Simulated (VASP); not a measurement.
These are rev-vdW-DF2, VASP's PBE PAW potentials (set 64) (plane waves; VASP) values and carry that method's errors.

The input files of a VASP run:

### INCAR
```
! general
SYSTEM   = P
PREC     = Accurate
ENCUT    = 520   ! plane-wave cut-off (eV)
LREAL    = .FALSE.   ! projection in real space or not
LASPH    = .TRUE.   ! aspherical one-centre terms
ICHARG   = 11

! electronic loop
EDIFF    = 1E-7   ! SCF stop (eV)
NELM     = 100
ALGO     = Normal   ! blocked Davidson

! smearing
ISMEAR   = 0   ! Gaussian
SIGMA    = 0.05

! functional
GGA      = MK
LUSE_VDW = .TRUE.
AGGAC    = 0.0
PARAM1   = 0.1234568
PARAM2   = 0.7114
ZAB_VDW  = -1.8867

! output
LWAVE    = .FALSE.
LCHARG   = .FALSE.
LORBIT   = 11   ! lm-projected
```

### KPOINTS
```
k-points along high-symmetry lines
8
Line-mode
Reciprocal
  0.000000   0.000000   0.000000 ! GAMMA
 -0.500000   0.500000   0.000000 ! Y

 -0.500000   0.500000   0.000000 ! Y
 -0.274939   0.725061   0.000000 ! C_0

  0.274939   0.274939   0.000000 ! SIGMA_0
  0.000000   0.000000   0.000000 ! GAMMA

  0.000000   0.000000   0.000000 ! GAMMA
  0.000000   0.000000   0.500000 ! Z

  0.000000   0.000000   0.500000 ! Z
  0.274939   0.274939   0.500000 ! A_0

 -0.274939   0.725061   0.500000 ! E_0
 -0.500000   0.500000   0.500000 ! T

 -0.500000   0.500000   0.500000 ! T
 -0.500000   0.500000   0.000000 ! Y

  0.000000   0.000000   0.000000 ! GAMMA
  0.000000   0.500000   0.000000 ! S

  0.000000   0.500000   0.000000 ! S
  0.000000   0.500000   0.500000 ! R

  0.000000   0.500000   0.500000 ! R
  0.000000   0.000000   0.500000 ! Z

  0.000000   0.000000   0.500000 ! Z
 -0.500000   0.500000   0.500000 ! T
```

### POSCAR
```
P
5.4984620
  0.3038151536  -0.9527310775   0.0000000000
  0.3038151536   0.9527310775   0.0000000000
  0.0000000000   0.0000000000   0.7884425650
P
4
Cartesian
  0.3038151536   0.7562811113   0.7270770196
  0.3038151536   0.1964499663   0.3328557371
  0.3038151536  -0.1964499663   0.4555868280
  0.3038151536  -0.7562811113   0.0613655454
```

POTCAR, in this order: P (PBE.64 set). Program: vasp_std. Read from the step before: CHGCAR.

The run wrote:

### OSZICAR
```
       N       E                     dE             d eps       ncg     rms          rms(c)
DAV:   1     0.709934618467E+02    0.70993E+02   -0.84881E+03  2464   0.121E+03
DAV:   2    -0.105321030960E+02   -0.81526E+02   -0.79070E+02  3234   0.177E+02
DAV:   3    -0.147870872768E+02   -0.42550E+01   -0.41879E+01  3422   0.424E+01
DAV:   4    -0.148488774918E+02   -0.61790E-01   -0.61722E-01  3020   0.587E+00
DAV:   5    -0.148502765268E+02   -0.13990E-02   -0.13986E-02  3452   0.778E-01
DAV:   6    -0.148503281744E+02   -0.51648E-04   -0.51645E-04  3108   0.125E-01
DAV:   7    -0.148503293678E+02   -0.11933E-05   -0.11935E-05  3518   0.184E-02
DAV:   8    -0.148503294138E+02   -0.45994E-07   -0.46308E-07  2682   0.307E-03
   1 F= -.14850329E+02 E0= -.14850075E+02  d E =-.507871E-03
```

OUTCAR:
```
 val. band max:        6.5996594335   @ k =  -0.4357   0.5643   0.0000

 cond. band min:       6.6492518402   @ k =  -0.4286   0.4286   0.0000



 k-point     1 :       0.0000    0.0000    0.0000
  band No.  band energies     occupation
      1      -9.1211      2.00000
      2      -6.0717      2.00000
      3      -2.8074      2.00000
      4      -0.3544      2.00000
      5       1.6845      2.00000
      6       1.9282      2.00000
      7       2.5729      2.00000
      8       3.7390      2.00000
      9       3.9991      2.00000
     10       5.2147      2.00000
     11       7.4249      0.00000
     12       7.7707      0.00000
     13       8.4770      0.00000
     14       9.6536      0.00000

 k-point     2 :      -0.0714    0.0714    0.0000
  band No.  band energies     occupation
      1      -9.1102      2.00000
      2      -6.1033      2.00000
      3      -2.8009      2.00000
      4      -0.3161      2.00000
      5       1.6963      2.00000
      6       1.8776      2.00000
      7       2.5609      2.00000
      8       3.7250      2.00000
      9       4.0179      2.00000
     10       5.2964      2.00000
     11       7.4663      0.00000
     12       7.7317      0.00000
     13       8.5148      0.00000
     14       9.6411      0.00000

 k-point     3 :      -0.1429    0.1429    0.0000
  band No.  band energies     occupation
      1      -9.0789      2.00000
      2      -6.1913      2.00000
      3      -2.7825      2.00000
      4      -0.2070      2.00000
      5       1.7144      2.00000
      6       1.7445      2.00000
      7       2.5285      2.00000
      8       3.7136      2.00000
      9       4.0692      2.00000
     10       5.5203      2.00000
     11       7.5532      0.00000
     12       7.6397      0.00000
     13       8.6019      0.00000
     14       9.6071      0.00000

 k-point     4 :      -0.2143    0.2143    0.0000
  band No.  band energies     occupation
      1      -9.0312      2.00000
...
```

The two band edges printed at the top of the OUTCAR don't bound a gap: 6.5997 eV belongs to band 11 and 6.6493 eV to band 10, and both are partly filled. The bands overlap, so this level makes black phosphorus a metal, while the real crystal is a semiconductor with a small gap.

The density is held fixed in this step, so its total energy and stress have no physical meaning.

The compound is P in the black structure. It was relaxed first.
